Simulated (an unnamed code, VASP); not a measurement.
One calculation of AlCl, two programs

```
Al Cl
1.0
     0.00000    2.84863    2.87712
     2.84863    0.00000    2.87712
     2.84863    2.84863    0.00000
Al Cl
1 1
Cartesian
  2.8486 2.8486 2.8771
  0.0000 0.0000 0.0000
```

Change from the starting cell: strain = 0.01.

Alike in both runs: task relaxation of the atoms; functional PBE; k mesh 8 × 8 × 8; occupations fermi-dirac, width 0.05 eV; no spin polarisation.

|  | VASP | unnamed code |
| --- | --- | --- |
| version | VASP 6.6.1 | unnamed code |
| potentials or method | VASP PAW PBE potentials, release 64 (Al, Cl) | unnamed-code PAW |
| plane-wave cutoff (eV) | 520 | 420 |
| valence electrons in the cell | 10 | 10 |

|  | VASP | unnamed code | unnamed code less VASP |
| --- | --- | --- | --- |
| gap on the k mesh at the Fermi level, each at its own relaxed structure (eV) | 0.47 | 0.47 | +0.006 |

Caveats: the relaxation stopped at its first step, so nothing moved. A k mesh can miss the band edges.

Run times:

- unnamed code: 0.97 s of wall time on 2 threads of an Arm Neoverse V2, started by `dft run input.yaml --threads 2 --pin off --max-ram 5632MiB --backend cpu --events-out ev --progress --plain --runs-dir out`.

Each run was timed once on a shared host, so it is rough. The unnamed code's time covers its whole relaxation. The unnamed code was a development build. These times show the scale of the cost.
